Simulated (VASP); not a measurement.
Computed with LDA (Ceperley-Alder, Perdew-Zunger), VASP's LDA PAW potentials (set 64) (plane waves; VASP).

A VASP calculation is set up with these files.

**INCAR**
```
SYSTEM = MoS2
PREC = Accurate; ENCUT = 300; LREAL = .FALSE.
LASPH = .TRUE.
EDIFF = 1E-6; NELM = 100; ALGO = Normal
LMAXMIX = 4
ISMEAR = 0; SIGMA = 0.136
ISIF = 2
LWAVE = .FALSE.; LCHARG = .FALSE.
```

KPOINTS:
```
kpoints
0
Gamma
2 2 1
0 0 0
```

File POSCAR:
```
MoS2
1
    3.1843000000     0.0000000000     0.0000000000
   -1.5921500000     2.7576840000     0.0000000000
    0.0000000000     0.0000000000    27.8940000000
Mo S
3 6
Direct
  0.6554860000   0.3460040000   0.3561130000
  0.3324910000   0.6811380000   0.5873310000
  0.0191330000   0.0037330000   0.8212070000
  0.3180930000   0.6512390000   0.1811720000
 -0.0113170000   0.0174150000   0.3015620000
  0.0142290000   0.0022860000   0.4125020000
  0.6778950000   0.3451050000   0.5304330000
  0.6619430000   0.3141140000   0.6431490000
  0.3320460000   0.6389670000   0.7647130000
```

POTCAR, in this order: Mo_sv S (LDA.64 set). Program: vasp_std.

The resulting files:

OUTCAR:
```
 ion  position               nearest neighbor table
   1  0.655  0.346  0.356-   6 2.37   5 2.38   5 2.39   5 2.40   6 2.40   6 2.50
   2  0.332  0.681  0.587-   8 2.34   7 2.40   8 2.42   7 2.42   7 2.46   8 2.47
   3  0.019  0.004  0.821-   9 2.36   9 2.45   9 2.47
   4  0.318  0.651  0.181-
   5  0.989  0.017  0.302-   1 2.38   1 2.39   1 2.40
   6  0.014  0.002  0.413-   1 2.37   1 2.40   1 2.50
   7  0.678  0.345  0.530-   2 2.40   2 2.42   2 2.46
   8  0.662  0.314  0.643-   2 2.34   2 2.42   2 2.47
   9  0.332  0.639  0.765-   3 2.36   3 2.45   3 2.47
  LATTYP: Found a hexagonal cell.
 ALAT       =     3.1843000000
 C/A-ratio  =     8.7598530289
 Subroutine PRICEL returns:
 Original cell was already a primitive cell.
 Subroutine GETGRP returns: Found  1 space group operations
The static configuration has the point symmetry C_1 .
The dynamic configuration has the point symmetry C_1 .
 Subroutine INISYM returns: Found  1 space group operations
 Subroutine IBZKPT returns following result:
 Found      4 irreducible k-points:

 Following reciprocal coordinates:
            Coordinates               Weight
  0.000000  0.000000  0.000000      1.000000
  0.500000  0.000000  0.000000      1.000000
  0.000000  0.500000  0.000000      1.000000
  0.500000  0.500000  0.000000      1.000000
   k-points           NKPTS =      4   k-points in BZ     NKDIM =      4   number of bands    NBANDS=     46
   number of dos      NEDOS =    301   number of ions     NIONS =      9
   total plane-waves  NPLWV =  51840
   dimension x,y,z NGX =    18 NGY =   18 NGZ =  160
   dimension x,y,z NGXF=    36 NGYF=   36 NGZF=  320
   ions per type =               3   6
   PREC   = accura    normal or accurate (medium, high low for compatibility)
   ISTART =      0    job   : 0-new  1-cont  2-samecut
   ICHARG =      2    charge: 1-file 2-atom 10-const
   ISPIN  =      1    spin polarized calculation?
   LNONCOLLINEAR =      F non collinear calculations
   LSORBIT =      F    spin-orbit coupling
...
```

OSZICAR:
```
       N       E                     dE             d eps       ncg     rms          rms(c)
DAV:   1     0.453692415099E+03    0.45369E+03   -0.33926E+04   488   0.991E+02
DAV:   2    -0.333333087033E+02   -0.48703E+03   -0.47127E+03   430   0.297E+02
DAV:   3    -0.684323547911E+02   -0.35099E+02   -0.34465E+02   474   0.669E+01
DAV:   4    -0.698061934455E+02   -0.13738E+01   -0.13660E+01   472   0.126E+01
DAV:   5    -0.698659269043E+02   -0.59733E-01   -0.59088E-01   514   0.225E+00    0.378E+01
DAV:   6    -0.121821748169E+03   -0.51956E+02   -0.47368E+02   584   0.382E+01    0.570E+01
DAV:   7    -0.707764557707E+02    0.51045E+02   -0.39089E+02   546   0.299E+01    0.377E+01
DAV:   8    -0.748722116016E+02   -0.40958E+01   -0.32623E+02   504   0.332E+01    0.156E+01
DAV:   9    -0.106321283776E+03   -0.31449E+02   -0.45057E+02   560   0.435E+01    0.581E+01
DAV:  10    -0.750809123869E+02    0.31240E+02   -0.93943E+01   444   0.282E+01    0.222E+01
DAV:  11    -0.664980857239E+02    0.85828E+01   -0.88347E+01   472   0.191E+01    0.940E+00
DAV:  12    -0.661845268542E+02    0.31356E+00   -0.10365E+01   448   0.953E+00    0.923E+00
DAV:  13    -0.656676910680E+02    0.51684E+00   -0.43766E+00   424   0.438E+00    0.798E+00
DAV:  14    -0.652563418038E+02    0.41135E+00   -0.10074E+00   464   0.180E+00    0.678E+00
DAV:  15    -0.653009434562E+02   -0.44602E-01   -0.59469E-01   434   0.686E-01    0.701E+00
DAV:  16    -0.655395758686E+02   -0.23863E+00   -0.85036E+00   472   0.285E+00    0.600E+00
DAV:  17    -0.656746355093E+02   -0.13506E+00   -0.14499E-01   450   0.133E+00    0.572E+00
DAV:  18    -0.655843459840E+02    0.90290E-01   -0.11058E-02   424   0.421E-01    0.548E+00
DAV:  19    -0.656062275806E+02   -0.21882E-01   -0.32817E-01   488   0.272E+00    0.495E+00
DAV:  20    -0.654796495327E+02    0.12658E+00   -0.86467E-02   442   0.138E+00    0.503E+00
DAV:  21    -0.651150273691E+02    0.36462E+00   -0.53721E-01   450   0.133E+00    0.352E+00
DAV:  22    -0.650988150232E+02    0.16212E-01   -0.84587E-03   424   0.310E-01    0.348E+00
DAV:  23    -0.650137090561E+02    0.85106E-01   -0.35725E-03   512   0.245E-01    0.335E+00
DAV:  24    -0.647259801990E+02    0.28773E+00   -0.26618E-02   424   0.621E-01    0.180E+00
DAV:  25    -0.647067618360E+02    0.19218E-01   -0.14910E-02   442   0.335E-01    0.115E+00
DAV:  26    -0.647167285630E+02   -0.99667E-02   -0.22652E-03   418   0.193E-01    0.192E+00
DAV:  27    -0.646924947140E+02    0.24234E-01   -0.26727E-01   424   0.362E-01    0.148E+00
DAV:  28    -0.646836071278E+02    0.88876E-02   -0.28998E-01   432   0.287E-01    0.172E+00
DAV:  29    -0.646780427711E+02    0.55644E-02   -0.31506E-03   416   0.222E-01    0.181E+00
DAV:  30    -0.646797445873E+02   -0.17018E-02   -0.34100E-03   448   0.242E-01    0.203E+00
DAV:  31    -0.646675902129E+02    0.12154E-01   -0.58094E-03   432   0.359E-01    0.191E+00
DAV:  32    -0.646528509370E+02    0.14739E-01   -0.49693E-03   504   0.319E-01    0.160E+00
DAV:  33    -0.646493055440E+02    0.35454E-02   -0.12144E-03   392   0.110E-01    0.149E+00
DAV:  34    -0.646493873871E+02   -0.81843E-04   -0.96769E-05   472   0.333E-02    0.149E+00
DAV:  35    -0.646498263690E+02   -0.43898E-03   -0.54016E-06   370   0.800E-03    0.150E+00
DAV:  36    -0.646497584454E+02    0.67924E-04   -0.97604E-07   256   0.574E-03    0.150E+00
DAV:  37    -0.646307533732E+02    0.19005E-01   -0.24685E-02   432   0.686E-01    0.373E-01
DAV:  38    -0.646301982766E+02    0.55510E-03   -0.41466E-03   410   0.154E-01    0.321E-01
DAV:  39    -0.646306040889E+02   -0.40581E-03   -0.86832E-04   400   0.644E-02    0.455E-01
DAV:  40    -0.646310686027E+02   -0.46451E-03   -0.98325E-04   432   0.986E-02    0.531E-01
DAV:  41    -0.646294697952E+02    0.15988E-02   -0.16568E-03   424   0.749E-02    0.463E-01
DAV:  42    -0.646314412957E+02   -0.19715E-02   -0.31853E-03   416   0.111E-01    0.747E-01
DAV:  43    -0.646290224540E+02    0.24188E-02   -0.71285E-04   424   0.115E-01    0.543E-01
DAV:  44    -0.646295545988E+02   -0.53214E-03   -0.66860E-04   456   0.709E-02    0.578E-01
DAV:  45    -0.646290161459E+02    0.53845E-03   -0.99046E-05   414   0.403E-02    0.465E-01
DAV:  46    -0.646292690489E+02   -0.25290E-03   -0.12843E-03   440   0.796E-02    0.444E-01
DAV:  47    -0.646289106417E+02    0.35841E-03   -0.27424E-04   408   0.574E-02    0.265E-01
DAV:  48    -0.646289841820E+02   -0.73540E-04   -0.41082E-04   392   0.607E-02    0.304E-01
DAV:  49    -0.646289386115E+02    0.45571E-04   -0.12172E-04   432   0.324E-02    0.295E-01
DAV:  50    -0.646289759599E+02   -0.37348E-04   -0.35430E-05   416   0.248E-02    0.297E-01
DAV:  51    -0.646296543586E+02   -0.67840E-03   -0.89192E-04   480   0.125E-01    0.451E-01
DAV:  52    -0.646287302234E+02    0.92414E-03   -0.23444E-04   366   0.500E-02    0.223E-01
DAV:  53    -0.646288222944E+02   -0.92071E-04   -0.29246E-05   378   0.194E-02    0.234E-01
DAV:  54    -0.646287996076E+02    0.22687E-04   -0.36269E-05   410   0.164E-02    0.217E-01
DAV:  55    -0.646286128564E+02    0.18675E-03   -0.13290E-04   408   0.161E-02    0.102E-01
DAV:  56    -0.646287013608E+02   -0.88504E-04   -0.20350E-05   394   0.191E-02    0.144E-01
DAV:  57    -0.646285712444E+02    0.13012E-03   -0.20631E-04   392   0.325E-02    0.774E-02
DAV:  58    -0.646285590215E+02    0.12223E-04   -0.14258E-05   408   0.111E-02    0.491E-02
DAV:  59    -0.646285545342E+02    0.44873E-05   -0.42776E-06   352   0.596E-03    0.297E-02
DAV:  60    -0.646285508129E+02    0.37213E-05   -0.15639E-05   332   0.874E-03    0.213E-02
DAV:  61    -0.646285502226E+02    0.59031E-06   -0.57675E-06   272   0.469E-03
   1 F= -.64628550E+02 E0= -.64552509E+02  d E =-.152082E+00
```

**OUTCAR**
```
------------------------ aborting loop because EDIFF is reached ----------------------------------------
  FORCE on cell =-STRESS in cart. coord.  units (eV):
  Direction    XX          YY          ZZ          XY          YZ          ZX
  --------------------------------------------------------------------------------------
  Total      -16.0055781    -12.1635405     -1.5823954      0.4775794      1.3406278     -1.4068975
  in kB     -104.6918020    -79.5611984    -10.3503805      3.1238265      8.7689890     -9.2024564
  external PRESSURE =     -64.8677936 kB  Pullay stress =       0.0000000 kB
  volume of cell :      244.95
      direct lattice vectors                 reciprocal lattice vectors
     3.184300000  0.000000000  0.000000000     0.314040762  0.181311564  0.000000000
    -1.592150000  2.757684000  0.000000000     0.000000000  0.362623129  0.000000000
     0.000000000  0.000000000 27.894000000     0.000000000  0.000000000  0.035850004
 POSITION                                       TOTAL-FORCE (eV/Angst)
 -----------------------------------------------------------------------------------
      1.53637      0.95417      9.93342         1.209335     -0.168613      0.918980
     -0.02572      1.87836     16.38301         1.137529     -1.447214     -0.579637
      0.05498      0.01029     22.90675        -0.003710     -0.324095     -0.925711
     -0.02397      1.79591      5.05361        -0.000390      0.002692      0.017132
      3.12054      0.04803      8.41177        -0.140190     -0.085728     -0.784617
      0.04167      0.00630     11.50633        -1.073027      0.254067     -0.168153
      1.60916      0.95169     14.79590        -0.578630      0.287806      0.438844
      1.60771      0.86623     17.94000        -0.553574      1.156682      0.163068
      0.04000      1.76207     21.33090         0.002657      0.324403      0.920094
 -----------------------------------------------------------------------------------
    total drift:                                0.000254     -0.000415     -0.000996
  FREE ENERGIE OF THE ION-ELECTRON SYSTEM (eV)
  ---------------------------------------------------
  free  energy   TOTEN  =       -64.6285502226 eV

  energy  without entropy=      -64.4764680020  energy(sigma->0) =      -64.55250911
```
(Selected blocks of OUTCAR.)

At this cut-off the stress carries a Pulay error, which pulls relaxed volumes low. The cell holds a wide vacuum, so values per volume refer to the whole cell.

The cell is a hypothetical slab with vacuum, not ordinary layered MoS2: the cut splits one S–Mo–S layer, so that one face ends in bare Mo (atom 3) and the other in a detached plane of S (atom 4). The atoms are also displaced from their ideal sites and were not relaxed. The run is without spin polarization and on a coarse 2×2×1 mesh, so its energy, forces and stress don't describe intact MoS2 layers.
